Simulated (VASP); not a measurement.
# Ba2Bi2I2O3 (a cell with a defect) in VASP: a series of runs

One crystal, Ba2Bi2I2O3 (a cell with a defect), is run at these levels: PBE; tasks: single point, molecular dynamics.

Everything below comes from runs of VASP 6.6.1. Logs are shortened: lines on timing, memory, paths and dates and some standing lists are left out, and cuts for length are marked.

## 1. The crystal as given

The cell holds a defect, 9 atoms: a = 6.174 Å, b = 8.001 Å, c = 6.024 Å, α = 90.22°, β = 90.94°, γ = 67.73°.

The cell was built by a generator and needn't be a form met in nature.

## 2. Single point, PBE

File INCAR:

```
  PREC = Accurate
  ENCUT = 520
  EDIFF = 1E-6
  ISMEAR = -1
  SIGMA = 0.1
  LREAL = F
  LASPH = T
  NELM = 100
  ALGO = Normal
  ISIF = 2
  LWAVE = F
  LCHARG = F
  GGA = PE
  NBANDS = 51
```

File KPOINTS:

```
regular mesh
0
Gamma
  3 2 3
```

File POSCAR:

```
Ba2Bi2I2O3
1.0
    6.1733160000      0.0230080000      0.0508620000
    3.0599910000     -7.3926260000      0.0154950000
   -0.0489450000     -0.0082500000     -6.0242210000
O I Bi Ba
3 2 2 2
Direct
    0.2577468872      0.0059936759      0.0051195655
    0.7695631873      0.9858534540      0.4972404436
    0.7373595030      0.0024643091      0.9796911109
    0.7542533637      0.5018217545      0.7413711354
    0.2568036059      0.4870025910      0.2536388772
    0.0566621224      0.8606367703      0.7505354660
    0.9502660206      0.1307968752      0.2258594311
    0.4000477891      0.1999697617      0.7689261005
    0.6083178377      0.7935094439      0.2825007068
```

Potentials or basis: VASP PAW PBE potentials, release 64 (O, I, Bi_d, Ba_sv).

The run is started by

```
cat potpaw_PBE.64/O/POTCAR potpaw_PBE.64/I/POTCAR potpaw_PBE.64/Bi_d/POTCAR potpaw_PBE.64/Ba_sv/POTCAR > POTCAR
mpirun -np 1 vasp_std > vasp.out
```

OUTCAR:

```text
PREC = Accurate
   ENCUT = 520
   EDIFF = 1E-6
   ISMEAR = -1
   LREAL = F
   LASPH = T
   NELM = 100
   ISIF = 2
   GGA = PE

 ion  position               nearest neighbor table
   1  0.258  0.006  0.005-   7 2.24   6 2.50   8 2.51   9 2.74
   2  0.770  0.986  0.497-   6 2.25   9 2.48   7 2.51   8 2.82
   3  0.737  0.002  0.980-   6 2.34   8 2.42   7 2.43   9 2.80
   4  0.754  0.502  0.741-   9 3.50   8 3.80   8 3.83   9 3.92
   5  0.257  0.487  0.254-   8 3.62   8 3.76   9 3.83   9 3.84
   6  0.057  0.861  0.751-   2 2.25   3 2.34   1 2.50   7 3.50   7 3.74   8 3.94   8 4.03   9 4.09
                             9 4.33
   7  0.950  0.131  0.226-   1 2.24   3 2.43   2 2.51   6 3.50   6 3.74   9 3.94   9 4.03   8 4.13
                             8 4.21
   8  0.400  0.200  0.769-   3 2.42   1 2.51   2 2.82   5 3.62   5 3.76   4 3.80   4 3.83   6 3.94
                             6 4.03   7 4.13   9 4.21   7 4.21   9 4.31
   9  0.608  0.794  0.283-   2 2.48   1 2.74   3 2.80   4 3.50   5 3.83   5 3.84   4 3.92   7 3.94
                             7 4.03   6 4.09   8 4.21   8 4.31   6 4.33

  LATTYP: Found a triclinic cell.
 ALAT       =     6.1735683966
 B/A-ratio  =     1.2959958399
 C/A-ratio  =     0.9758416997
 COS(alpha) =     0.0037785031
 COS(beta)  =     0.0163675892
 COS(gamma) =     0.3790117509

  Lattice vectors:

 A1 = (  -6.1733160000,  -0.0230080000,  -0.0508620000)
 A2 = (  -3.0599910000,   7.3926260000,  -0.0154950000)
 A3 = (  -0.0489450000,  -0.0082500000,  -6.0242210000)

Analysis of symmetry for initial positions (statically):
=====================================================================
 Subroutine PRICEL returns:
 Original cell was already a primitive cell.

 Routine SETGRP: Setting up the symmetry group for a
 triclinic supercell.

 Subroutine GETGRP returns: Found  1 space group operations
 (whereof  1 operations were pure point group operations)
 out of a pool of  2 trial point group operations.

The static configuration has the point symmetry C_1 .

Analysis of symmetry for dynamics (positions and initial velocities):
=====================================================================
 Subroutine PRICEL returns:
 Original cell was already a primitive cell.

 Routine SETGRP: Setting up the symmetry group for a
 triclinic supercell.

 Subroutine GETGRP returns: Found  1 space group operations
 (whereof  1 operations were pure point group operations)
[... 107 lines left out ...]
   ISIF   =      2    stress and relaxation
   ISYM   =      2    0-nonsym 1-usesym 2-fastsym
   POTIM  = 0.5000    time-step for ionic-motion
   TEBEG  =    0.0;   TEEND  =   0.0 temperature during run
   PSTRESS=    0.0 pullay stress
   NELECT =      82.0000    total number of electrons
   NUPDOWN=      -1.0000    fix difference up-down
   EMIN   =  10.00;   EMAX   =-10.00  energy-range for DOS
   EFERMI =   0.00;   METHOD = LEGACY
   ISMEAR =    -1;   SIGMA  =   0.10  broadening in eV -4-tet -1-fermi 0-gaus
   EFERMI_NEDOS =   21; number of points for ismear=-14 and -15
   IALGO  =     38    algorithm
   IMIX   =      4    mixing-type and parameters
     AMIX     =   0.40;   BMIX     =  1.00
     AMIX_MAG =   1.60;   BMIX_MAG =  1.00
  volume/ion in A,a.u.               =      30.59       206.45
  Fermi-wavevector in a.u.,A,eV,Ry     =   1.093269  2.065978 16.262175  1.195236
  Thomas-Fermi vector in A             =   2.229551
   LORBIT       =      0    0 simple, 1 ext, 2 COOP (PROOUT), +10 PAW based schemes
   GGA     = PE    functional components
   LHFCALC =     F    Hartree Fock is set to
   AEXX    =    0.0000 exact exchange contribution
   IVDW    =     0    specifies the selected vdW correction
   LEPSILON=     F    determine dielectric tensor
   LRPA    =     F    only Hartree local field effects (RPA)
 non-spin polarized calculation
  energy-cutoff  :      520.00
  volume of cell :      275.33
 maximum number of plane-waves:      7438
 NGX is ok and might be reduce to    48
   NGX = 23   NGY = 29   NGZ = 23

 number of electron      82.0000004 magnetization

 Free energy of the ion-electron system (eV)
  ---------------------------------------------------
  ext. energy  EPLUGINS =         0.00000000
  ---------------------------------------------------
  free energy    TOTEN  =       -43.02651117 eV

  energy without entropy =      -43.00906533  energy(sigma->0) =      -43.01778825

 E-fermi :   4.0871     XC(G=0):  -8.6311

 val. band max:        3.6896303350   @ k =  -0.3333   0.5000   0.3333
 cond. band min:       4.4363723820   @ k =  -0.0000   0.5000   0.3333
 fundamental gap:      0.7467420471
 Fermi energy:         4.0871436654

 k-point     1 :       0.0000    0.0000    0.0000
  band No.  band energies     occupation
      1     -23.7041      2.00000
      2     -23.4867      2.00000
      3     -19.7785      2.00000
      4     -19.7691      2.00000
      5     -19.6911      2.00000
      6     -19.6692      2.00000
[... 529 lines left out ...]
     50       7.9629      0.00000
     51       8.1511      0.00000

------------------------ aborting loop because EDIFF is reached ----------------------------------------

  FORCE on cell =-STRESS in cart. coord.  units (eV):
  Direction    XX          YY          ZZ          XY          YZ          ZX
  --------------------------------------------------------------------------------------
  -------------------------------------------------------------------------------------
  Total       -3.6507774     -1.6402731     -2.2023526     -0.0559790      0.6438014     -1.0056844
  in kB      -21.2440917     -9.5448472    -12.8156214     -0.3257450      3.7463189     -5.8521373
  external PRESSURE =     -14.5348534 kB  Pullay stress =       0.0000000 kB

 VOLUME and BASIS-vectors are now :
 -----------------------------------------------------------------------------
  energy-cutoff  :      520.00
  volume of cell :      275.33
      direct lattice vectors                 reciprocal lattice vectors
     6.173316000  0.023008000  0.050862000     0.161749558  0.066949202 -0.001405852
     3.059991000 -7.392626000  0.015495000     0.000501886 -0.135061808  0.000180886
    -0.048945000 -0.008250000 -6.024221000     0.001366929  0.000217852 -0.166007970

 POSITION                                       TOTAL-FORCE (eV/Angst)
 -----------------------------------------------------------------------------------
      1.60924     -0.03842     -0.01764        -1.656868      0.336807     -0.273897
      7.74312     -7.27444     -2.94107         0.182765     -0.254887     -0.110713
      4.51154     -0.00933     -5.86433         2.505351      0.716639     -0.787310
      6.15553     -3.69854     -4.42005        -0.086189      0.077901     -0.197419
      3.06314     -3.59641     -1.50737        -0.107897     -0.092980     -0.085447
      2.94660     -6.36725     -4.50517        -0.359650     -0.832149      0.532298
      6.25548     -0.94693     -1.31027        -0.449906      0.625000     -0.796559
      3.04389     -1.47544     -4.60873         0.053951     -0.733237      0.746723
      6.16964     -5.85445     -1.65861        -0.081556      0.156906      0.972324
 -----------------------------------------------------------------------------------
    total drift:                                0.000136      0.000032     -0.000466

  FREE ENERGIE OF THE ION-ELECTRON SYSTEM (eV)
  ---------------------------------------------------
  free  energy   TOTEN  =       -43.0265111729 eV

  energy  without entropy=      -43.0090653327  energy(sigma->0) =      -43.01778825
```

Wall time 4.1 min (1 thread of Intel Xeon Platinum 8375C at 2.90GHz (Ice Lake), shared host); peak memory 0.42 GiB.

Results:

| Quantity | Value |
| --- | --- |
| Free energy | -43.0265 eV |
| Pressure | -1.5 GPa |
| Largest force | 2.722 eV/Å |
| Band gap on the k mesh | 0.75 eV, indirect (least direct gap 0.82 eV) |

Forces on the atoms (eV/Å):
```
O   -1.657  0.337 -0.274
O    0.183 -0.255 -0.111
O    2.505  0.717 -0.787
I   -0.086  0.078 -0.197
I   -0.108 -0.093 -0.085
Bi  -0.360 -0.832  0.532
Bi  -0.450  0.625 -0.797
Ba   0.054 -0.733  0.747
Ba  -0.082  0.157  0.972
```

Stress tensor (GPa, compression positive):
```
-2.12 -0.03 -0.59
-0.03 -0.95  0.37
-0.59  0.37 -1.28
```

Levels at points of the mesh, in eV from the valence-band top:
```
           k point  band 37  band 38  band 39  band 40  band 41  band 42  band 43  band 44  band 45  band 46
(0.00, 0.00, 0.00)    -2.34    -2.19    -2.01    -1.86    -0.38     0.93     1.37     1.72     2.02     2.96
(0.00, 0.50, 0.00)    -2.38    -2.12    -2.06    -1.86    -0.46     0.90     1.20     1.79     2.09     2.92
```

Caveat: the k mesh is coarse (spacing up to 0.42 Å⁻¹), so the values aren't converged; spin-orbit coupling is left out, which as a rule narrows the gap of such compounds by several tenths of an eV. As with any semilocal functional, this PBE gap is likely too small.

[end of part 1 of 2]
